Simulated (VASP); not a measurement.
# InSb2S4Br (P1) in VASP: single point with PBEsol

Aim: the single point of InSb2S4Br with PBEsol.

Everything below comes from runs of VASP 6.6.1. Logs are shortened: lines on timing, memory, paths and dates and some standing lists are left out, and cuts for length are marked.

### 1 The crystal as given

The typed cell holds 16 atoms: a = 3.843 Å, b = 10.185 Å, c = 11.176 Å, α = 113.89°, β = 81.15°, γ = 100.26°.

The cell was built by a generator and needn't be a form met in nature.

### 2 Single point, PBEsol

Input file INCAR:

```
SYSTEM = InSb2S4Br
PREC = Accurate ; ENCUT = 520
EDIFF = 1E-6 ; ISMEAR = -1
SIGMA = 0.1 ; LREAL = Auto
LASPH = .TRUE. ; NELM = 100
ALGO = Fast ; ISIF = 2
LWAVE = .FALSE. ; LCHARG = .TRUE.
GGA = PS ; LELF = .TRUE.
LVHAR = .TRUE. ; NBANDS = 68
```

Input file KPOINTS:

```
Automatic mesh
0
Gamma
  5 2 2
  0.5 0.5 0.5
```

Input file POSCAR:

```
InSb2S4Br
1.0
    0.0206840000      3.8428080000      0.0294640000
   10.0119320000     -1.8674420000     -0.0612990000
   -4.3261790000      1.8201980000    -10.1431440000
In Sb S Br
2 4 8 2
Direct
    0.3409670000      0.1022090000      0.4334290000
    0.6749880000      0.8980610000      0.5667270000
    0.0386940000      0.3104810000      0.2136870000
    0.9779070000      0.6986690000      0.7835000000
    0.7001380000      0.3247750000      0.9071660000
    0.2858700000      0.6830160000      0.0889560000
    0.2077390000      0.0837100000      0.6538010000
    0.7843590000      0.9218190000      0.3440030000
    0.2990860000      0.5038840000      0.8749750000
    0.6790510000      0.4860340000      0.1273210000
    0.1048960000      0.1734750000      0.9752920000
    0.9128070000      0.8207660000      0.0190720000
    0.4562590000      0.1323820000      0.2107930000
    0.5285870000      0.8625320000      0.7814260000
    0.9095670000      0.3301950000      0.5265920000
    0.1144030000      0.6692940000      0.4665510000
```

Potentials or basis: VASP PAW PBE potentials, release 64 (In_d, Sb, S, Br).

Launch:

```console
cat potpaw_PBE.64/In_d/POTCAR potpaw_PBE.64/Sb/POTCAR potpaw_PBE.64/S/POTCAR potpaw_PBE.64/Br/POTCAR > POTCAR
mpirun -np 1 vasp_std > vasp.out
```

OUTCAR:

```text
SYSTEM = InSb2S4Br
   PREC = Accurate
   ENCUT = 520
   EDIFF = 1E-6
   ISMEAR = -1
   LREAL = Auto
   LASPH = .TRUE.
   NELM = 100
   ISIF = 2
   GGA = PS

 ion  position               nearest neighbor table
   1  0.341  0.102  0.433-   7 2.51   8 2.53  13 2.59   8 2.59  15 2.85  15 2.86   2 3.50   2 3.54

   2  0.675  0.898  0.567-  14 2.53   7 2.54   8 2.56   7 2.63  16 2.86  16 2.87   1 3.50   1 3.54

   3  0.039  0.310  0.214-  11 2.45  13 2.61  13 2.62  10 2.95  10 3.05
   4  0.978  0.699  0.783-  12 2.41  14 2.45  14 2.61   9 3.07   9 3.28
   5  0.700  0.325  0.907-  10 2.34  11 2.71   9 2.75   9 2.75  11 2.75
   6  0.286  0.683  0.089-   9 2.35  12 2.57  12 2.74  10 2.89  10 2.91
   7  0.208  0.084  0.654-   1 2.51   2 2.54   2 2.63
   8  0.784  0.922  0.344-   1 2.53   2 2.56   1 2.59
   9  0.299  0.504  0.875-   6 2.35   5 2.75   5 2.75   4 3.07   4 3.28
  10  0.679  0.486  0.127-   5 2.34   6 2.89   6 2.91   3 2.95   3 3.05
  11  0.105  0.173  0.975-   3 2.45   5 2.71   5 2.75
  12  0.913  0.821  0.019-   4 2.41   6 2.57   6 2.74
  13  0.456  0.132  0.211-   1 2.59   3 2.61   3 2.62
  14  0.529  0.863  0.781-   4 2.45   2 2.53   4 2.61
  15  0.910  0.330  0.527-   1 2.85   1 2.86
  16  0.114  0.669  0.467-   2 2.86   2 2.87

  LATTYP: Found a triclinic cell.
 ALAT       =    10.1847866725
 B/A-ratio  =     1.1469693763
 C/A-ratio  =     0.3773251950
 COS(alpha) =     0.0081218720
 COS(beta)  =     0.1781031862
 COS(gamma) =     0.4844641503

  Lattice vectors:

 A1 = ( -10.0119320000,   1.8674420000,   0.0612990000)
 A2 = (  -5.6857530000,   0.0472440000,  10.2044430000)
 A3 = (   0.0206840000,   3.8428080000,   0.0294640000)

Analysis of symmetry for initial positions (statically):
=====================================================================
 Subroutine PRICEL returns:
 Original cell was already a primitive cell.

 Routine SETGRP: Setting up the symmetry group for a
 triclinic supercell.

 Subroutine GETGRP returns: Found  1 space group operations
 (whereof  1 operations were pure point group operations)
 out of a pool of  2 trial point group operations.

The static configuration has the point symmetry C_1 .

Analysis of symmetry for dynamics (positions and initial velocities):
=====================================================================
 Subroutine PRICEL returns:
 Original cell was already a primitive cell.

 Routine SETGRP: Setting up the symmetry group for a
 triclinic supercell.

 Subroutine GETGRP returns: Found  1 space group operations
 (whereof  1 operations were pure point group operations)
 out of a pool of  2 trial point group operations.

The dynamic configuration has the point symmetry C_1 .

 Subroutine INISYM returns: Found  1 space group operations
 (whereof  1 operations are pure point group operations),
 and found     1 'primitive' translations

----------------------------------------------------------------------------------------

                                     Primitive cell

  volume of cell :     391.9587

  direct lattice vectors                    reciprocal lattice vectors
     0.020684000  3.842808000  0.029464000     0.048610500  0.259766281  0.025882344
    10.011932000 -1.867442000 -0.061299000     0.099581368 -0.000210058 -0.042510406
    -4.326179000  1.820198000-10.143144000    -0.000460605  0.000755844 -0.098256670

  length of vectors
     3.842976617 10.184786672 11.176417839     0.265539822  0.108275702  0.098260657

  position of ions in fractional coordinates (direct lattice)
     0.340967000  0.102209000  0.433429000
     0.674988000  0.898061000  0.566727000
     0.038694000  0.310481000  0.213687000
     0.977907000  0.698669000  0.783500000
     0.700138000  0.324775000  0.907166000
     0.285870000  0.683016000  0.088956000
[... 8 lines left out ...]
     0.909567000  0.330195000  0.526592000
     0.114403000  0.669294000  0.466551000

  ion indices of the primitive-cell ions
   primitive index   ion index
                 1           1
                 2           2
                 3           3
                 4           4
                 5           5
                 6           6
[... 8 lines left out ...]
                15          15
                16          16

----------------------------------------------------------------------------------------

 KPOINTS: Automatic mesh

Automatic generation of k-mesh.
 Grid dimensions read from file:
 generate k-points for:    5    2    2

 Generating k-lattice:

  Cartesian coordinates                     Fractional coordinates (reciprocal lattice)
     0.009722100  0.051953256  0.005176469     0.200000000 -0.000000000 -0.000000000
     0.049790684 -0.000105029 -0.021255203     0.000000000  0.500000000 -0.000000000
    -0.000230302  0.000377922 -0.049128335     0.000000000  0.000000000  0.500000000

  Length of vectors
     0.053107964  0.054137851  0.049130329

  Shift w.r.t. Gamma in fractional coordinates (k-lattice)
     0.500000000  0.500000000  0.500000000

 Subroutine IBZKPT returns following result:
 ===========================================

 Found     10 irreducible k-points:

 Following reciprocal coordinates:
            Coordinates               Weight
  0.100000  0.250000  0.250000      2.000000
  0.300000  0.250000  0.250000      2.000000
  0.500000  0.250000  0.250000      2.000000
 -0.300000  0.250000  0.250000      2.000000
 -0.100000  0.250000  0.250000      2.000000
  0.100000 -0.250000  0.250000      2.000000
  0.300000 -0.250000  0.250000      2.000000
  0.500000 -0.250000  0.250000      2.000000
 -0.300000 -0.250000  0.250000      2.000000
 -0.100000 -0.250000  0.250000      2.000000
   k-points           NKPTS =     10   k-points in BZ     NKDIM =     10   number of bands    NBANDS=     68
   number of dos      NEDOS =    301   number of ions     NIONS =     16
   total plane-waves  NPLWV = 201600
   dimension x,y,z NGX =    30 NGY =   80 NGZ =   84
   dimension x,y,z NGXF=    60 NGYF=  160 NGZF=  168
   ions per type =               2   4   8   2
   NGX,Y,Z   is equivalent  to a cutoff of  12.98, 13.06, 12.49 a.u.
   NGXF,Y,Z  is equivalent  to a cutoff of  25.96, 26.12, 24.99 a.u.
 SYSTEM =  InSb2S4Br
   PREC   = accura    normal or accurate (medium, high low for compatibility)
   ISTART =      0    job   : 0-new  1-cont  2-samecut
   ICHARG =      2    charge: 1-file 2-atom 10-const
   ISPIN  =      1    spin polarized calculation?
   LNONCOLLINEAR =      F non collinear calculations
   LSORBIT =      F    spin-orbit coupling
   LASPH  =      T    aspherical Exc in radial PAW
   ENCUT  =  520.0 eV  38.22 Ry    6.18 a.u.   7.15 18.94 20.78*2*pi/ulx,y,z
   NELM   =    100;   NELMIN=  2; NELMDL= -5     # of ELM steps
   EDIFF  = 0.1E-05   stopping-criterion for ELM
   LREAL  =      T    real-space projection
   EDIFFG = 0.1E-04   stopping-criterion for IOM
   NSW    =      0    number of steps for IOM
   IBRION =     -1    ionic relax: 0-MD 1-quasi-New 2-CG
   NFREE  =      0    steps in history (QN), initial steepest desc. (CG)
   ISIF   =      2    stress and relaxation
   ISYM   =      2    0-nonsym 1-usesym 2-fastsym
   POTIM  = 0.5000    time-step for ionic-motion
   TEBEG  =    0.0;   TEEND  =   0.0 temperature during run
   PSTRESS=    0.0 pullay stress
   NELECT =     108.0000    total number of electrons
   NUPDOWN=      -1.0000    fix difference up-down
   EMIN   =  10.00;   EMAX   =-10.00  energy-range for DOS
   EFERMI =   0.00;   METHOD = LEGACY
   ISMEAR =    -1;   SIGMA  =   0.10  broadening in eV -4-tet -1-fermi 0-gaus
   EFERMI_NEDOS =   21; number of points for ismear=-14 and -15
   IALGO  =     68    algorithm
   IMIX   =      4    mixing-type and parameters
     AMIX     =   0.40;   BMIX     =  1.00
     AMIX_MAG =   1.60;   BMIX_MAG =  1.00
  volume/ion in A,a.u.               =      24.50       165.32
  Fermi-wavevector in a.u.,A,eV,Ry     =   1.065294  2.013113 15.440577  1.134850
  Thomas-Fermi vector in A             =   2.200840
   LORBIT       =      0    0 simple, 1 ext, 2 COOP (PROOUT), +10 PAW based schemes
   GGA     = PS    functional components
   LHFCALC =     F    Hartree Fock is set to
   AEXX    =    0.0000 exact exchange contribution
   IVDW    =     0    specifies the selected vdW correction
   LEPSILON=     F    determine dielectric tensor
   LRPA    =     F    only Hartree local field effects (RPA)
 non-spin polarized calculation
 RMM-DIIS sequential band-by-band and
  energy-cutoff  :      520.00
  volume of cell :      391.96
 maximum number of plane-waves:     10586
 NGX is ok and might be reduce to    30
   NGX = 15   NGY = 37   NGZ = 41

 number of electron     107.9999988 magnetization

 Free energy of the ion-electron system (eV)
  ---------------------------------------------------
  ext. energy  EPLUGINS =         0.00000000
  ---------------------------------------------------
  free energy    TOTEN  =       -69.72896862 eV

  energy without entropy =      -69.72868634  energy(sigma->0) =      -69.72882748

 E-fermi :   5.3141     XC(G=0):  -9.5575

 val. band max:        4.4261425756   @ k =  -0.1000   0.2500   0.2500
 cond. band min:       6.1522108954   @ k =   0.1000  -0.2500   0.2500
 fundamental gap:      1.7260683198
 Fermi energy:         5.3141353677

 k-point     1 :       0.1000    0.2500    0.2500
  band No.  band energies     occupation
      1     -10.0527      2.00000
      2      -9.8942      2.00000
      3      -9.7392      2.00000
      4      -9.6426      2.00000
      5      -9.4521      2.00000
      6      -9.3279      2.00000
[... 58 lines left out ...]
     65       8.4079      0.00000
     66       8.6551      0.00000

 k-point     2 :       0.3000    0.2500    0.2500
  band No.  band energies     occupation
      1      -9.8750      2.00000
      2      -9.8023      2.00000
      3      -9.7007      2.00000
      4      -9.4862      2.00000
      5      -9.3677      2.00000
      6      -9.2788      2.00000
[... 58 lines left out ...]
     65       8.8658      0.00000
     66       9.0618      0.00000

 k-point     3 :       0.5000    0.2500    0.2500
  band No.  band energies     occupation
      1      -9.9514      2.00000
      2      -9.8573      2.00000
      3      -9.5851      2.00000
      4      -9.4343      2.00000
      5      -9.2950      2.00000
      6      -9.2672      2.00000
[... 472 lines left out ...]
     65       8.5644      0.00000
     66       9.2575      0.00000

 k-point    10 :      -0.1000   -0.2500    0.2500
  band No.  band energies     occupation
      1     -10.0519      2.00000
      2      -9.8946      2.00000
      3      -9.7224      2.00000
      4      -9.6469      2.00000
      5      -9.5041      2.00000
      6      -9.3142      2.00000
[... 58 lines left out ...]
     65       8.5375      0.00000
     66       8.9062      0.00000
 [bands above 66 left out]

------------------------ aborting loop because EDIFF is reached ----------------------------------------

  FORCE on cell =-STRESS in cart. coord.  units (eV):
  Direction    XX          YY          ZZ          XY          YZ          ZX
  --------------------------------------------------------------------------------------
  -------------------------------------------------------------------------------------
  Total        2.1995973      1.6776316      9.8370688     -0.7133187     -1.0581824     -1.5780711
  in kB        8.9911126      6.8575165     40.2101751     -2.9157741     -4.3254448     -6.4505510
  external PRESSURE =      18.6862681 kB  Pullay stress =       0.0000000 kB

 VOLUME and BASIS-vectors are now :
 -----------------------------------------------------------------------------
  energy-cutoff  :      520.00
  volume of cell :      391.96
      direct lattice vectors                 reciprocal lattice vectors
     0.020684000  3.842808000  0.029464000     0.048610500  0.259766281  0.025882344
    10.011932000 -1.867442000 -0.061299000     0.099581368 -0.000210058 -0.042510406
    -4.326179000  1.820198000-10.143144000    -0.000460605  0.000755844 -0.098256670

 POSITION                                       TOTAL-FORCE (eV/Angst)
 -----------------------------------------------------------------------------------
     -0.84473      1.90833     -4.39255         0.568314     -0.201408      0.153690
      6.55352      1.94833     -5.78356        -0.016434     -0.193606      0.513375
      2.18487     -0.04216     -2.18535        -0.454419      0.040336     -0.278744
      3.62569      3.87931     -7.96117        -0.853589     -0.508862      1.078089
     -0.65846      3.73522     -9.20079        -1.324876      0.028525      1.420142
      6.45938     -0.01503     -0.93574         0.192217      0.205330     -1.605410
[... 8 lines left out ...]
      1.04657      3.83717     -5.33474        -0.158876     -0.049548     -0.010165
      4.68491      0.03898     -4.76995         0.230177     -0.051877     -0.161498
 -----------------------------------------------------------------------------------
    total drift:                               -0.023504     -0.031333     -0.007532

  FREE ENERGIE OF THE ION-ELECTRON SYSTEM (eV)
  ---------------------------------------------------
  free  energy   TOTEN  =       -69.7289686216 eV

  energy  without entropy=      -69.7286863411  energy(sigma->0) =      -69.72882748
```

Wall time 5.7 min (1 thread of AMD EPYC 9R45 (Zen 5), shared host); peak memory 0.52 GiB.

What came out:

```yaml
Free_energy: -69.7290 eV
Pressure: 1.9 GPa
Largest_force: 1.942 eV/Å
Band_gap_on_the_k_mesh: 1.73 eV, indirect (least direct gap 1.80 eV)
```

Forces on the atoms (eV/Å):
```
In   0.568 -0.201  0.154
In  -0.016 -0.194  0.513
Sb  -0.454  0.040 -0.279
Sb  -0.854 -0.509  1.078
Sb  -1.325  0.029  1.420
Sb   0.192  0.205 -1.605
S   -0.146  0.250 -0.060
S   -0.316  0.187 -0.084
S    0.097  0.081  1.580
S    0.698  0.034 -1.570
S    0.376 -0.107  0.347
S    0.345 -0.381 -0.782
S    0.378  0.078 -0.016
S    0.386  0.589 -0.524
Br  -0.159 -0.050 -0.010
Br   0.230 -0.052 -0.161
```

Caveat: the PAW data sets were made with another functional, which shifts forces and pressure a little; spin-orbit coupling is left out, which moves the levels of the heavy elements.
